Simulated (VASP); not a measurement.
Calculation: PBE GGA, VASP's PBE PAW potentials (set 64) (plane waves; VASP 6.6.1).

The input files of a VASP run:

### KPOINTS
```
Automatic mesh
0
Gamma
1 1 1
0 0 0
```

### POSCAR
```
Ga31MgAs32
11.522210
  1.0000000366   0.0000000000   0.0000000000
  0.0000000000   1.0000000366   0.0000000000
  0.0000000000   0.0000000000   1.0000000366
Ga As Mg
31 32 1
Direct
  0.5000026186   0.0001996467   0.0003161610
  0.7494838211   0.2503527904   0.9995525173
  0.7494714390   0.9992053269   0.2507582899
  0.0000055416   0.0000065106   0.9999942558
  0.2507382514   0.2506056248   0.0010322926
  0.4999844921   0.4999610365   0.0002245153
  0.7494013453   0.7494703514   0.0007642660
  0.2506821467   0.0010671741   0.2507273118
  0.5029927937   0.2497865328   0.2498117464
  0.7505638099   0.4973099238   0.2496781576
  0.5000007416   0.0000938246   0.5000000012
  0.7505486701   0.2496076335   0.4971997171
  0.7493718060   0.0008438147   0.7493930302
  0.9998893012   0.5000040635   0.0004615869
  0.2504585441   0.7496362689   0.9995606773
  0.0009089586   0.2506619378   0.2506953914
  0.2496191227   0.5029676214   0.2496117865
  0.4972598563   0.7506022298   0.2495351629
  0.9998105346   0.9999645732   0.5000601672
  0.2494912397   0.2495718992   0.5029346965
  0.7503639273   0.7503694222   0.5029827423
  0.2506112612   0.9992454964   0.7494626617
  0.4971300396   0.2495151694   0.7506236036
  0.7507293572   0.5025926226   0.7509401459
  0.9992924318   0.7496024055   0.2507263616
  0.0000819672   0.4999870381   0.4999924945
  0.2495156471   0.7506400460   0.4971811483
  0.9993583086   0.2504496094   0.7494938122
  0.2489868912   0.4974929912   0.7510951065
  0.5028029723   0.7506575977   0.7507928674
  0.0006459266   0.7496007805   0.7493440526
  0.6252254931   0.1240810278   0.1243269873
  0.8758948090   0.3747457923   0.1242600905
  0.8760239086   0.1240973584   0.3747979300
  0.1251946288   0.1251961577   0.1252169540
  0.3753438504   0.3753130128   0.1259796623
  0.6247774016   0.6247561277   0.1258239417
  0.8748428987   0.8748616071   0.1252150559
  0.3753728296   0.1260126446   0.3754242259
  0.6287600939   0.3716038637   0.3715829737
  0.8742904959   0.6247998217   0.3753603847
  0.6246997005   0.1258610671   0.6247134592
  0.8743432036   0.3752587927   0.6248076175
  0.8748186483   0.1251617538   0.8748651214
  0.1240317743   0.6253065284   0.1242349945
  0.3747504706   0.8761205127   0.1242172940
  0.1258956793   0.3753363779   0.3753161180
  0.3713668729   0.6287963992   0.3713307728
  0.6247336748   0.8742422853   0.3753750800
  0.1239814263   0.1239097152   0.6252277236
  0.3707735302   0.3712624549   0.6293281461
  0.6288497420   0.6286718128   0.6291499309
  0.8758157328   0.8760002719   0.6252450837
  0.3747638501   0.1239934742   0.8761494735
  0.6247470336   0.3751516311   0.8744647319
  0.8761323338   0.6253082382   0.8761426760
  0.1240458419   0.8761685712   0.3747965173
  0.1256900783   0.6248536996   0.6247460347
  0.3753364134   0.8742818169   0.6247653120
  0.1238197366   0.3746938560   0.8764407727
  0.3752162282   0.6248441389   0.8745012037
  0.6252465613   0.8762116202   0.8761530252
  0.1251618379   0.8748541345   0.8748508439
  0.4996964553   0.5000784698   0.5005331340
```

### INCAR
```
SYSTEM = Ga31MgAs32
PREC = Normal; ENCUT = 400; LREAL = Auto
LASPH = T; ISYM = 0; NELECT = 257.0
EDIFF = 1E-6; NELM = 100; NELMIN = 4
ALGO = Fast; LMAXMIX = 4
ISMEAR = 0; SIGMA = 0.05
GGA = PE
ISPIN = 2; MAGMOM = 64*0.0156; NUPDOWN = 1
LWAVE = T; LCHARG = F; LORBIT = 11
LHYPERFINE = T
```

POTCAR, in this order: Ga As Mg (PBE.64 set). Program: vasp_gam. Read from the step before: WAVECAR.

Output

File OUTCAR:
```
 ion  position               nearest neighbor table
   1  0.500  0.000  0.000-  32 2.48  54 2.48  46 2.48  62 2.48
   2  0.749  0.250  1.000-  55 2.49  44 2.50  32 2.50  33 2.50
   3  0.749  0.999  0.251-  49 2.49  38 2.50  34 2.50  32 2.50
   4  0.000  0.000  1.000-  63 2.50  44 2.50  38 2.50  35 2.50
   5  0.251  0.251  0.001-  36 2.49  35 2.50  54 2.50  60 2.50
   6  0.500  0.500  0.000-  36 2.49  37 2.50  55 2.50  61 2.50
   7  0.749  0.749  0.001-  37 2.49  38 2.50  62 2.50  56 2.50
   8  0.251  0.001  0.251-  39 2.49  35 2.50  46 2.50  57 2.50
   9  0.503  0.250  0.250-  40 2.46  32 2.48  39 2.51  36 2.51
  10  0.751  0.497  0.250-  40 2.46  33 2.48  41 2.51  37 2.51
  11  0.500  0.000  0.500-  39 2.50  42 2.50  49 2.50  59 2.50
  12  0.751  0.250  0.497-  40 2.46  34 2.48  43 2.51  42 2.51
  13  0.749  0.001  0.749-  42 2.49  44 2.50  53 2.50  62 2.50
  14  1.000  0.500  0.000-  33 2.48  45 2.48  60 2.48  56 2.48
  15  0.250  0.750  1.000-  61 2.49  63 2.50  45 2.50  46 2.50
  16  0.001  0.251  0.251-  47 2.49  35 2.50  33 2.50  34 2.50
  17  0.250  0.503  0.250-  48 2.46  45 2.48  36 2.51  47 2.51
  18  0.497  0.751  0.250-  48 2.46  46 2.48  49 2.51  37 2.51
  19  1.000  1.000  0.500-  53 2.48  34 2.48  50 2.48  57 2.48
  20  0.249  0.250  0.503-  51 2.46  50 2.48  39 2.51  47 2.51
  21  0.750  0.750  0.503-  52 2.46  53 2.48  49 2.51  41 2.51
  22  0.251  0.999  0.749-  59 2.49  63 2.50  50 2.50  54 2.50
  23  0.497  0.250  0.751-  51 2.46  54 2.48  55 2.51  42 2.51
  24  0.751  0.503  0.751-  52 2.46  56 2.48  55 2.51  43 2.51
  25  0.999  0.750  0.251-  41 2.49  38 2.50  57 2.50  45 2.50
  26  0.000  0.500  0.500-  47 2.50  58 2.50  41 2.50  43 2.50
  27  0.250  0.751  0.497-  48 2.46  57 2.48  59 2.51  58 2.51
  28  0.999  0.250  0.749-  43 2.49  44 2.50  50 2.50  60 2.50
  29  0.249  0.497  0.751-  51 2.46  60 2.48  61 2.51  58 2.51
  30  0.503  0.751  0.751-  52 2.46  62 2.48  61 2.51  59 2.51
  31  0.001  0.750  0.749-  58 2.49  63 2.50  53 2.50  56 2.50
  32  0.625  0.124  0.124-   1 2.48   9 2.48   2 2.50   3 2.50
  33  0.876  0.375  0.124-  14 2.48  10 2.48   2 2.50  16 2.50
  34  0.876  0.124  0.375-  19 2.48  12 2.48   3 2.50  16 2.50
  35  0.125  0.125  0.125-   8 2.50   5 2.50  16 2.50   4 2.50
  36  0.375  0.375  0.126-   5 2.49   6 2.49   9 2.51  17 2.51
  37  0.625  0.625  0.126-   7 2.49   6 2.50  18 2.51  10 2.51
  38  0.875  0.875  0.125-  25 2.50   3 2.50   7 2.50   4 2.50
  39  0.375  0.126  0.375-   8 2.49  11 2.50  20 2.51   9 2.51
  40  0.629  0.372  0.372-   9 2.46  12 2.46  10 2.46  64 2.57
  41  0.874  0.625  0.375-  25 2.49  26 2.50  10 2.51  21 2.51
  42  0.625  0.126  0.625-  13 2.49  11 2.50  12 2.51  23 2.51
  43  0.874  0.375  0.625-  28 2.49  26 2.50  12 2.51  24 2.51
  44  0.875  0.125  0.875-  28 2.50   2 2.50  13 2.50   4 2.50
  45  0.124  0.625  0.124-  14 2.48  17 2.48  15 2.50  25 2.50
  46  0.375  0.876  0.124-   1 2.48  18 2.48  15 2.50   8 2.50
  47  0.126  0.375  0.375-  16 2.49  26 2.50  20 2.51  17 2.51
  48  0.371  0.629  0.371-  17 2.46  18 2.46  27 2.46  64 2.57
  49  0.625  0.874  0.375-   3 2.49  11 2.50  18 2.51  21 2.51
  50  0.124  0.124  0.625-  19 2.48  20 2.48  28 2.50  22 2.50
  51  0.371  0.371  0.629-  20 2.46  23 2.46  29 2.46  64 2.57
  52  0.629  0.629  0.629-  21 2.46  30 2.46  24 2.46  64 2.57
  53  0.876  0.876  0.625-  19 2.48  21 2.48  31 2.50  13 2.50
  54  0.375  0.124  0.876-   1 2.48  23 2.48   5 2.50  22 2.50
  55  0.625  0.375  0.874-   2 2.49   6 2.50  24 2.51  23 2.51
  56  0.876  0.625  0.876-  24 2.48  14 2.48   7 2.50  31 2.50
  57  0.124  0.876  0.375-  19 2.48  27 2.48  25 2.50   8 2.50
  58  0.126  0.625  0.625-  31 2.49  26 2.50  29 2.51  27 2.51
  59  0.375  0.874  0.625-  22 2.49  11 2.50  27 2.51  30 2.51
  60  0.124  0.375  0.876-  14 2.48  29 2.48   5 2.50  28 2.50
  61  0.375  0.625  0.875-  15 2.49   6 2.50  29 2.51  30 2.51
  62  0.625  0.876  0.876-  30 2.48   1 2.48   7 2.50  13 2.50
  63  0.125  0.875  0.875-  15 2.50  22 2.50  31 2.50   4 2.50
  64  0.500  0.500  0.501-  48 2.57  52 2.57  40 2.57  51 2.57
 Subroutine IBZKPT returns following result:
 Found      1 irreducible k-points:

 Following reciprocal coordinates:
            Coordinates               Weight
  0.000000  0.000000  0.000000      1.000000
   k-points           NKPTS =      1   k-points in BZ     NKDIM =      1   number of bands    NBANDS=    162
   number of dos      NEDOS =    301   number of ions     NIONS =     64
   total plane-waves  NPLWV = 175616
   dimension x,y,z NGX =    56 NGY =   56 NGZ =   56
...
```

File OSZICAR:
```
       N       E                     dE             d eps       ncg     rms          rms(c)
DAV:   1    -0.252651708170E+03   -0.25265E+03   -0.26869E-05   790   0.102E-02    0.416E-03
RMM:   2    -0.252651707825E+03    0.34503E-06   -0.30365E-06   487   0.323E-03    0.166E-03
RMM:   3    -0.252651707664E+03    0.16083E-06   -0.10464E-06   450   0.154E-03    0.692E-04
RMM:   4    -0.252651707673E+03   -0.92859E-08   -0.32026E-07   275   0.764E-04
   1 F= -.25265171E+03 E0= -.25265100E+03  d E =-.142084E-02  mag=     1.0000
```

File OUTCAR:
```
------------------------ aborting loop because EDIFF is reached ----------------------------------------
  FORCE on cell =-STRESS in cart. coord.  units (eV):
  Direction    XX          YY          ZZ          XY          YZ          ZX
  --------------------------------------------------------------------------------------
  Total       26.4540865     26.4014385     26.4318793      0.0187204     -0.0232113     -0.0109815
  in kB       27.7074109     27.6522685     27.6841516      0.0196073     -0.0243110     -0.0115018
  external PRESSURE =      27.6812770 kB  Pullay stress =       0.0000000 kB
  volume of cell :     1529.70
      direct lattice vectors                 reciprocal lattice vectors
    11.522210422  0.000000000  0.000000000     0.086788903  0.000000000  0.000000000
     0.000000000 11.522210422  0.000000000     0.000000000  0.086788903  0.000000000
     0.000000000  0.000000000 11.522210422     0.000000000  0.000000000  0.086788903
 POSITION                                       TOTAL-FORCE (eV/Angst)
 -----------------------------------------------------------------------------------
      5.76114      0.00230      0.00364        -0.000029     -0.002289      0.000024
      8.63571      2.88462     11.51705        -0.004558      0.008074     -0.013756
      8.63557     11.51305      2.88929         0.001553     -0.006534     -0.000173
      0.00006      0.00008     11.52214         0.000284      0.000680      0.001927
      2.88906      2.88753      0.01189        -0.006072     -0.003596     -0.004016
      5.76093      5.76066      0.00259         0.002707      0.003689     -0.004605
      8.63476      8.63556      0.00881        -0.000337     -0.000772      0.012116
      2.88841      0.01230      2.88893        -0.005553     -0.001641     -0.001128
      5.79559      2.87809      2.87838         0.005784      0.002981      0.003577
      8.64815      5.73011      2.87684        -0.007751     -0.010564      0.006086
      5.76111      0.00108      5.76111         0.001699      0.000100      0.005252
      8.64798      2.87603      5.72884        -0.003997      0.005477     -0.008636
      8.63442      0.00972      8.63466        -0.004546      0.010410      0.003147
     11.52093      5.76115      0.00532        -0.000767      0.004687      0.000573
      2.88584      8.63747     11.51715         0.006501     -0.004482     -0.013537
      0.01047      2.88818      2.88857         0.004920     -0.002179     -0.000853
      2.87616      5.79530      2.87608        -0.000659      0.005998      0.005946
      5.72953      8.64860      2.87520        -0.012692     -0.008997      0.007476
     11.52003     11.52180      5.76180         0.003019      0.001495      0.001198
      2.87469      2.87562      5.79492         0.005782      0.010303      0.009076
      8.64585      8.64591      5.79547        -0.002157     -0.004211      0.006125
      2.88760     11.51352      8.63547         0.003574     -0.009682      0.000525
      5.72804      2.87497      8.64884        -0.003772      0.010164     -0.003463
      8.65006      5.79098      8.65249        -0.007692      0.012990     -0.009591
     11.51406      8.63708      2.88892        -0.011406     -0.001885      0.004002
      0.00094      5.76096      5.76102        -0.001837      0.002004      0.005869
      2.87497      8.64903      5.72863         0.008293     -0.009704     -0.008396
     11.51482      2.88573      8.63583        -0.010262      0.007887      0.000891
      2.86888      5.73222      8.65428         0.011398     -0.008548     -0.007840
      5.79340      8.64923      8.65079         0.008355     -0.013910     -0.010804
      0.00744      8.63706      8.63410         0.012762     -0.005216      0.002875
      7.20398      1.42969      1.43252         0.000113      0.003132      0.005755
     10.09224      4.31790      1.43175        -0.004070     -0.000453      0.005278
     10.09373      1.42988      4.31850        -0.005233      0.002034      0.002838
      1.44252      1.44254      1.44278        -0.006523     -0.003197     -0.003186
      4.32479      4.32444      1.45156         0.000743      0.001850      0.004873
      7.19882      7.19857      1.44977        -0.003528     -0.000232      0.007720
     10.08012     10.08034      1.44275         0.002961      0.004051     -0.003377
      4.32512      1.45194      4.32572        -0.000884     -0.000896     -0.002960
      7.24471      4.28170      4.28146        -0.003018      0.004641      0.008308
     10.07376      7.19908      4.32498        -0.007126      0.000425      0.003640
      7.19792      1.45020      7.19808        -0.001187      0.008441     -0.000765
     10.07437      4.32381      7.19916        -0.005773      0.000105     -0.000371
     10.07984      1.44214     10.08038         0.005268     -0.004926      0.005355
      1.42912      7.20491      1.43146         0.000741     -0.002719      0.003438
      4.31795     10.09484      1.43126         0.002510     -0.001898      0.003799
      1.45060      4.32470      4.32447         0.004672      0.002054      0.002071
      4.27897      7.24512      4.27855         0.005186      0.003846      0.011553
      7.19831     10.07320      4.32515        -0.000869     -0.009562      0.003129
      1.42854      1.42771      7.20401         0.007805      0.007642     -0.001204
      4.27213      4.27776      7.25125         0.013887      0.019175     -0.016348
      7.24574      7.24369      7.24920        -0.010717     -0.008852     -0.005139
     10.09133     10.09346      7.20421        -0.003210     -0.002733     -0.002521
      4.31811      1.42868     10.09518         0.003725      0.007008     -0.006854
      7.19847      4.32258     10.07577        -0.000247      0.001920     -0.006533
     10.09498      7.20493     10.09510        -0.004053     -0.005154     -0.001330
      1.42928     10.09540      4.31848         0.004285     -0.002675      0.006865
      1.44823      7.19970      7.19846         0.010066     -0.002349     -0.002307
      4.32471     10.07366      7.19868         0.001056     -0.008628     -0.000896
      1.42668      4.31730     10.09854         0.003580      0.004411     -0.009163
      4.32332      7.19959     10.07619         0.001768      0.000090     -0.005828
      7.20422     10.09589     10.09522        -0.004919     -0.006582     -0.001491
      1.44214     10.08025     10.08022        -0.004143      0.004011      0.004016
      5.75761      5.76201      5.76725         0.004590     -0.006713      0.001748
 -----------------------------------------------------------------------------------
    total drift:                               -0.020152     -0.009955     -0.026655
  FREE ENERGIE OF THE ION-ELECTRON SYSTEM (eV)
  ---------------------------------------------------
  free  energy   TOTEN  =      -252.6517076734 eV

  energy  without entropy=     -252.6502868382  energy(sigma->0) =     -252.65099726

 total charge

# of ion       s       p       d       tot
------------------------------------------
    1        1.074   1.166   0.131   2.371
    2        1.075   1.141   0.126   2.342
    3        1.075   1.141   0.126   2.342
    4        1.079   1.135   0.125   2.340
    5        1.075   1.141   0.126   2.342
    6        1.080   1.140   0.126   2.346
    7        1.075   1.141   0.126   2.342
    8        1.075   1.141   0.126   2.342
    9        1.074   1.150   0.129   2.353
   10        1.074   1.150   0.129   2.353
   11        1.080   1.141   0.126   2.347
   12        1.074   1.149   0.129   2.353
   13        1.075   1.141   0.126   2.342
   14        1.074   1.167   0.131   2.371
   15        1.075   1.141   0.126   2.342
   16        1.075   1.141   0.126   2.342
   17        1.074   1.150   0.129   2.353
   18        1.074   1.149   0.129   2.353
   19        1.074   1.167   0.131   2.371
   20        1.074   1.149   0.129   2.353
...
```
(Selected blocks of OUTCAR.)

### OUTCAR
```
 val. band max:        2.5467261004   @ k =   0.0000   0.0000   0.0000

 cond. band min:       2.5766075410   @ k =   0.0000   0.0000   0.0000


 Fermi energy:         2.8154941379

 spin component 1

 k-point     1 :       0.0000    0.0000    0.0000
  band No.  band energies     occupation
      1      -9.9620      1.00000
      2      -9.1871      1.00000
      3      -9.1869      1.00000
      4      -9.1624      1.00000
      5      -9.1617      1.00000
      6      -9.1607      1.00000
      7      -9.0524      1.00000
      8      -8.5790      1.00000
      9      -8.5786      1.00000
     10      -8.5645      1.00000
     11      -8.5638      1.00000
     12      -8.5629      1.00000
     13      -8.5612      1.00000
     14      -8.5605      1.00000
     15      -8.5594      1.00000
     16      -8.5452      1.00000
     17      -8.5443      1.00000
     18      -8.5435      1.00000
     19      -8.5260      1.00000
     20      -8.4139      1.00000
     21      -8.4122      1.00000
     22      -8.4103      1.00000
     23      -8.0861      1.00000
     24      -7.8257      1.00000
     25      -7.8251      1.00000
     26      -7.8240      1.00000
     27      -7.7817      1.00000
     28      -7.7811      1.00000
     29      -7.7800      1.00000
     30      -7.6582      1.00000
     31      -7.6554      1.00000
     32      -7.6534      1.00000
     33      -4.2375      1.00000
     34      -4.2372      1.00000
     35      -4.2271      1.00000
     36      -4.0746      1.00000
     37      -4.0742      1.00000
     38      -4.0616      1.00000
     39      -4.0614      1.00000
     40      -4.0609      1.00000
     41      -4.0103      1.00000
     42      -3.9982      1.00000
     43      -3.9973      1.00000
     44      -3.9969      1.00000
     45      -3.6406      1.00000
     46      -3.1674      1.00000
     47      -3.1672      1.00000
     48      -3.1666      1.00000
     49      -3.1571      1.00000
...
```

The cell is charged, with a uniform compensating background: the total energy holds an uncorrected error from the periodic images, and it and the pressure depend on the arbitrary zero of the potential, so the printed pressure isn't a real pressure on the crystal.  The supercell is sampled at Γ alone, which is coarse: total energies, pressure and levels can be off, energies of defects by several tenths of an eV.

The cell is a supercell with a defect, built from GaAs (zinc blende): Mg_Ga, charge -2. The acceptor is already full at charge -1: the odd electron here sits in the host's conduction band, spread over the whole cell, and isn't bound to the defect. The printed "val. band max" is this electron's level and the "cond. band min" its empty partner of the other spin, so their distance isn't the band gap.
